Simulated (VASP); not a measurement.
All values below come from PBE GGA with D3 dispersion (zero damping), VASP's PBE PAW potentials (set 64) (plane waves; VASP).

VASP ran on this input.

File KPOINTS:
```
Automatic mesh
0
Gamma
9 9 9
0 0 0
```

POSCAR:
```
HgSe
1.0
  0.0000000000   3.0851046692   3.0851046692
  3.0851046692   0.0000000000   3.0851046692
  3.0851046692   3.0851046692   0.0000000000
Hg Se
1 1
Cartesian
  0.0000000000   0.0000000000   0.0000000000
  1.5425523346   1.5425523346   1.5425523346
```

### INCAR
```
# general
SYSTEM =HgSe
PREC   =Accurate
ENCUT  =520
LREAL  =.FALSE.
LASPH  =.TRUE.

# electronic loop
EDIFF  =1E-6
NELM   =100
ALGO   =Normal
LMAXMIX=6

# smearing
ISMEAR =1
SIGMA  =0.1

# functional
GGA    =PE
IVDW   =11

# ions
IBRION =2
NSW    =60
ISIF   =3
EDIFFG =-0.01

# output
LWAVE  =.FALSE.
LCHARG =.FALSE.
```

POTCAR, in this order: Hg Se (PBE.64 set). Program: vasp_std.

The resulting files:

### OUTCAR
```
 ion  position               nearest neighbor table
   1  0.000  0.000  0.000-   2 2.67   2 2.67   2 2.67   2 2.67
   2  0.250  0.250  0.250-   1 2.67   1 2.67   1 2.67   1 2.67
  LATTYP: Found a face centered cubic cell.
 ALAT       =     6.1702093384
 Subroutine PRICEL returns:
 Original cell was already a primitive cell.
 Subroutine GETGRP returns: Found 24 space group operations
The static configuration has the point symmetry T_d .
The dynamic configuration has the point symmetry T_d .
 Subroutine INISYM returns: Found 24 space group operations
 Subroutine IBZKPT returns following result:
 Found     35 irreducible k-points:

 Following reciprocal coordinates:
            Coordinates               Weight
  0.000000  0.000000  0.000000      1.000000
  0.111111  0.000000  0.000000      8.000000
  0.222222  0.000000  0.000000      8.000000
  0.333333  0.000000  0.000000      8.000000
  0.444444  0.000000  0.000000      8.000000
  0.111111  0.111111  0.000000      6.000000
  0.222222  0.111111  0.000000     24.000000
  0.333333  0.111111  0.000000     24.000000
  0.444444  0.111111  0.000000     24.000000
 -0.444444  0.111111  0.000000     24.000000
 -0.333333  0.111111  0.000000     24.000000
 -0.222222  0.111111  0.000000     24.000000
 -0.111111  0.111111  0.000000     12.000000
  0.222222  0.222222  0.000000      6.000000
  0.333333  0.222222  0.000000     24.000000
  0.444444  0.222222  0.000000     24.000000
 -0.444444  0.222222  0.000000     24.000000
 -0.333333  0.222222  0.000000     24.000000
 -0.222222  0.222222  0.000000     12.000000
  0.333333  0.333333  0.000000      6.000000
  0.444444  0.333333  0.000000     24.000000
 -0.444444  0.333333  0.000000     24.000000
 -0.333333  0.333333  0.000000     12.000000
  0.444444  0.444444  0.000000      6.000000
...
```

File OSZICAR:
```
       N       E                     dE             d eps       ncg     rms          rms(c)
DAV:   1     0.114382486535E+03    0.11438E+03   -0.85374E+03   926   0.122E+03
DAV:   2     0.643206715810E+00   -0.11374E+03   -0.10825E+03   980   0.284E+02
DAV:   3    -0.434448264982E+01   -0.49877E+01   -0.49644E+01  1120   0.596E+01
DAV:   4    -0.437411891483E+01   -0.29636E-01   -0.29609E-01   970   0.466E+00
DAV:   5    -0.437428791474E+01   -0.16900E-03   -0.16900E-03  1125   0.334E-01    0.758E+00
DAV:   6    -0.407860814610E+01    0.29568E+00   -0.62203E-01  1321   0.121E+01    0.589E+00
DAV:   7    -0.406916680061E+01    0.94413E-02   -0.12892E-01   975   0.297E+00    0.265E+00
DAV:   8    -0.406843546756E+01    0.73133E-03   -0.15958E-02   960   0.183E+00    0.216E-01
DAV:   9    -0.406826707821E+01    0.16839E-03   -0.21942E-03  1055   0.742E-01    0.850E-02
DAV:  10    -0.406826751573E+01   -0.43752E-06   -0.20416E-04   960   0.212E-01    0.325E-02
DAV:  11    -0.406828410104E+01   -0.16585E-04   -0.53783E-05   935   0.851E-02    0.143E-02
DAV:  12    -0.406828189879E+01    0.22023E-05   -0.12869E-05  1025   0.563E-02    0.527E-03
DAV:  13    -0.406828219805E+01   -0.29926E-06   -0.16770E-06   832   0.863E-03
   1 F= -.46499848E+01 E0= -.46500803E+01  d E =-.464998E+01
```

### OUTCAR
```
------------------------ aborting loop because EDIFF is reached ----------------------------------------
 Edisp (eV)   -0.58170
  FORCE on cell =-STRESS in cart. coord.  units (eV):
  Direction    XX          YY          ZZ          XY          YZ          ZX
  --------------------------------------------------------------------------------------
  Total      -0.00303    -0.00303    -0.00303    -0.00000     0.00000    -0.00000
  in kB      -0.08262    -0.08262    -0.08262    -0.00000     0.00000    -0.00000
  external pressure =       -0.08 kB  Pullay stress =        0.00 kB
  volume of cell :       58.73
      direct lattice vectors                 reciprocal lattice vectors
     0.000000000  3.085104669  3.085104669    -0.162069056  0.162069056  0.162069056
     3.085104669  0.000000000  3.085104669     0.162069056 -0.162069056  0.162069056
     3.085104669  3.085104669  0.000000000     0.162069056  0.162069056 -0.162069056
  FREE ENERGIE OF THE ION-ELECTRON SYSTEM (eV)
  ---------------------------------------------------
  free  energy   TOTEN  =        -4.6499847511 eV

  energy  without entropy=       -4.6502713610  energy(sigma->0) =       -4.65008029

 reached required accuracy - stopping structural energy minimisation
```
(Selected blocks of OUTCAR.)

### OUTCAR
```
 val. band max:        1.2244979470   @ k =   0.1111   0.0000   0.0000

 cond. band min:       1.3413068524   @ k =   0.0000   0.0000   0.0000


 Fermi energy:         1.3309399705

 k-point     1 :       0.0000    0.0000    0.0000
  band No.  band energies     occupation
      1     -11.8253      2.00000
      2      -5.5789      2.00000
      3      -5.5789      2.00000
      4      -5.5789      2.00000
      5      -4.9070      2.00000
      6      -4.9070      2.00000
      7       0.3499      2.00000
      8       1.3413      0.82558
      9       1.3413      0.82558
     10       1.3413      0.82558
     11       6.8849      0.00000
     12       6.8849      0.00000
     13       6.8849      0.00000

 k-point     2 :       0.1111    0.0000    0.0000
  band No.  band energies     occupation
      1     -11.7773      2.00000
      2      -5.5565      2.00000
      3      -5.5565      2.00000
      4      -5.5557      2.00000
      5      -4.9087      2.00000
      6      -4.9087      2.00000
      7      -0.3661      2.00000
      8       1.2245      2.06117
      9       1.2245      2.06117
     10       1.8511     -0.00000
     11       6.5814      0.00000
     12       7.0503      0.00000
     13       7.0503      0.00000

 k-point     3 :       0.2222    0.0000    0.0000
  band No.  band energies     occupation
      1     -11.6531      2.00000
      2      -5.5035      2.00000
      3      -5.5035      2.00000
      4      -5.4534      2.00000
      5      -4.9066      2.00000
      6      -4.9066      2.00000
      7      -1.5208      2.00000
      8       0.9473      2.00000
      9       0.9473      2.00000
     10       2.3301     -0.00000
     11       6.5853      0.00000
     12       7.3844      0.00000
     13       7.3844      0.00000

 k-point     4 :       0.3333    0.0000    0.0000
  band No.  band energies     occupation
      1     -11.5067      2.00000
      2      -5.4520      2.00000
      3      -5.4520      2.00000
...
```

Unless said otherwise, spin-orbit coupling is left out, though it shifts the bands of the heavy elements here.

The compound is HgSe in the zinc blende structure. It was relaxed first. The start is the result of an earlier pass.
